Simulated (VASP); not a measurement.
Here is the system:

```
Sn
1.0
    0.00000     3.29328     3.29328
    3.29328     0.00000     3.29328
    3.29328     3.29328     0.00000
Sn
2
Direct
  0.00000   0.00000   0.00000
  0.25000   0.25000   0.25000
```

Method: HSE06 screened hybrid, VASP's PBE PAW potentials (set 64) (plane waves; VASP). Numerical set-up: 520 eV cut-off, 6×6×6 Γ-centred mesh, Gaussian smearing of 0.050 eV, potentials Sn_d.

Unless said otherwise, spin-orbit coupling is left out, though it shifts the bands of the heavy elements here.

Q: Predict the energy per atom (σ→0), band gap (on the k-mesh) with the smallest direct gap where there is one.

A: 
```yaml
band gap (on the k-mesh): none (metal, semimetal or under 0.01 eV)
energy per atom (σ→0): -4.527 eV/atom
```

Only differences to runs with the same potentials and settings are physical.

The compound is Sn in the diamond structure, grey tin, stable below 13 °C. This cell is one point of a volume scan, at 0.97 of the reference volume. The cell's shape comes from a PBE relaxation.
